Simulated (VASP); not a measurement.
These are PBE GGA, VASP's PBE PAW potentials (set 64) (plane waves; VASP) values and carry that method's errors.

A VASP calculation is set up with these files.

KPOINTS:
```
Automatic mesh
0
Gamma
7 7 7
0 0 0
```

File POSCAR:
```
HgSe
1
    0.0000000000     3.0400000000     3.0400000000
    3.0400000000     0.0000000000     3.0400000000
    3.0400000000     3.0400000000     0.0000000000
Hg Se
1 1
Direct
  0.0000000000   0.0000000000   0.0000000000
  0.2500000000   0.2500000000   0.2500000000
```

### INCAR
```
! general
SYSTEM  = HgSe
PREC    = Accurate
ENCUT   = 400
LREAL   = .False.
LASPH   = .True.

! electronic loop
EDIFF   = 1E-6
NELM    = 100
ALGO    = Normal
LMAXMIX = 6

! smearing
ISMEAR  = 0
SIGMA   = 0.05

! functional
GGA     = PE

! ions
IBRION  = 2
NSW     = 60
ISIF    = 3
EDIFFG  = -0.01

! output
LWAVE   = .False.
LCHARG  = .False.
```

POTCAR, in this order: Hg Se (PBE.64 set). Program: vasp_std.

Output

OSZICAR:
```
       N       E                     dE             d eps       ncg     rms          rms(c)
DAV:   1     0.946166566585E+02    0.94617E+02   -0.74899E+03   528   0.994E+02
DAV:   2    -0.516926196498E+00   -0.95134E+02   -0.90206E+02   605   0.253E+02
DAV:   3    -0.429942756390E+01   -0.37825E+01   -0.37696E+01   635   0.518E+01
DAV:   4    -0.431693970113E+01   -0.17512E-01   -0.17510E-01   550   0.369E+00
DAV:   5    -0.431703984483E+01   -0.10014E-03   -0.10014E-03   610   0.261E-01    0.847E+00
DAV:   6    -0.402013749017E+01    0.29690E+00   -0.61933E-01   747   0.122E+01    0.644E+00
DAV:   7    -0.400909553647E+01    0.11042E-01   -0.14052E-01   570   0.314E+00    0.275E+00
DAV:   8    -0.400821704370E+01    0.87849E-03   -0.18318E-02   535   0.197E+00    0.236E-01
DAV:   9    -0.400803712592E+01    0.17992E-03   -0.22758E-03   610   0.765E-01    0.983E-02
DAV:  10    -0.400803856676E+01   -0.14408E-05   -0.20030E-04   530   0.213E-01    0.322E-02
DAV:  11    -0.400805438272E+01   -0.15816E-04   -0.51190E-05   545   0.820E-02    0.149E-02
DAV:  12    -0.400805233479E+01    0.20479E-05   -0.13215E-05   595   0.584E-02    0.529E-03
DAV:  13    -0.400805259945E+01   -0.26465E-06   -0.14429E-06   447   0.815E-03
   1 F= -.40080526E+01 E0= -.40079402E+01  d E =-.400805E+01
       N       E                     dE             d eps       ncg     rms          rms(c)
DAV:   1    -0.629703973933E+01   -0.22890E+01   -0.49818E+01   535   0.915E+01    0.167E+01
DAV:   2    -0.438853231230E+01    0.19085E+01   -0.43261E+00   520   0.299E+01    0.582E+00
DAV:   3    -0.413273931490E+01    0.25579E+00   -0.49622E-01   555   0.764E+00    0.565E+00
DAV:   4    -0.407596321953E+01    0.56776E-01   -0.87805E-02   525   0.244E+00    0.159E+00
DAV:   5    -0.407302504134E+01    0.29382E-02   -0.69174E-03   555   0.912E-01    0.226E-01
DAV:   6    -0.407320806909E+01   -0.18303E-03   -0.97286E-04   585   0.283E-01    0.721E-02
DAV:   7    -0.407329331398E+01   -0.85245E-04   -0.75898E-05   585   0.701E-02    0.276E-02
DAV:   8    -0.407330787077E+01   -0.14557E-04   -0.21304E-05   585   0.514E-02    0.474E-03
DAV:   9    -0.407330909834E+01   -0.12276E-05   -0.93136E-07   461   0.782E-03    0.514E-03
DAV:  10    -0.407330929640E+01   -0.19806E-06   -0.41072E-07   400   0.502E-03
   2 F= -.40733093E+01 E0= -.40731969E+01  d E =-.652567E-01
       N       E                     dE             d eps       ncg     rms          rms(c)
DAV:   1    -0.426686312715E+01   -0.19355E+00   -0.38249E+00   545   0.239E+01    0.297E+00
DAV:   2    -0.410070900947E+01    0.16615E+00   -0.41625E-01   545   0.998E+00    0.968E-01
DAV:   3    -0.408390677390E+01    0.16802E-01   -0.56533E-02   530   0.235E+00    0.974E-01
DAV:   4    -0.408262769630E+01    0.12791E-02   -0.42394E-03   545   0.684E-01    0.925E-02
DAV:   5    -0.408247444208E+01    0.15325E-03   -0.11980E-03   550   0.513E-01    0.119E-01
DAV:   6    -0.408248868308E+01   -0.14241E-04   -0.15542E-04   560   0.157E-01    0.174E-02
DAV:   7    -0.408248997247E+01   -0.12894E-05   -0.21637E-06   500   0.198E-02    0.130E-02
DAV:   8    -0.408249308445E+01   -0.31120E-05   -0.37951E-06   560   0.138E-02    0.216E-03
DAV:   9    -0.408249310988E+01   -0.25428E-07   -0.54436E-08   325   0.166E-03
   3 F= -.40824931E+01 E0= -.40823807E+01  d E =-.744405E-01
```

### OUTCAR
```
------------------------ aborting loop because EDIFF is reached ----------------------------------------
  FORCE on cell =-STRESS in cart. coord.  units (eV):
  Direction    XX          YY          ZZ          XY          YZ          ZX
  --------------------------------------------------------------------------------------
  Total        0.0063305      0.0063305      0.0063305      0.0000000     -0.0000000      0.0000000
  in kB        0.1650968      0.1650968      0.1650968      0.0000000     -0.0000000      0.0000000
  external PRESSURE =       0.1650968 kB  Pullay stress =       0.0000000 kB
  volume of cell :       61.43
      direct lattice vectors                 reciprocal lattice vectors
     0.000000000  3.131793934  3.131793934    -0.159652905  0.159652905  0.159652905
     3.131793934  0.000000000  3.131793934     0.159652905 -0.159652905  0.159652905
     3.131793934  3.131793934 -0.000000000     0.159652905  0.159652905 -0.159652905
  FREE ENERGIE OF THE ION-ELECTRON SYSTEM (eV)
  ---------------------------------------------------
  free  energy   TOTEN  =        -4.0824931099 eV

  energy  without entropy=       -4.0822682361  energy(sigma->0) =       -4.08238067

 reached required accuracy - stopping structural energy minimisation
```
(Selected blocks of OUTCAR.)

CONTCAR:
```
HgSe
   1.00000000000000
     0.0000000000000000    3.1317939343258070    3.1317939343258070
     3.1317939343258070    0.0000000000000000    3.1317939343258070
     3.1317939343258070    3.1317939343258070   -0.0000000000000000
  Hg              Se
     1     1
Direct
     0.0000000000000000    0.0000000000000000    0.0000000000000000
     0.2500000000000000    0.2500000000000000    0.2500000000000000
```

Energy and stress use the plane-wave basis of the starting cell.

The compound is HgSe in the zinc blende structure. This run relaxes it. Symmetry was kept, so distortions that lower it aren't found.
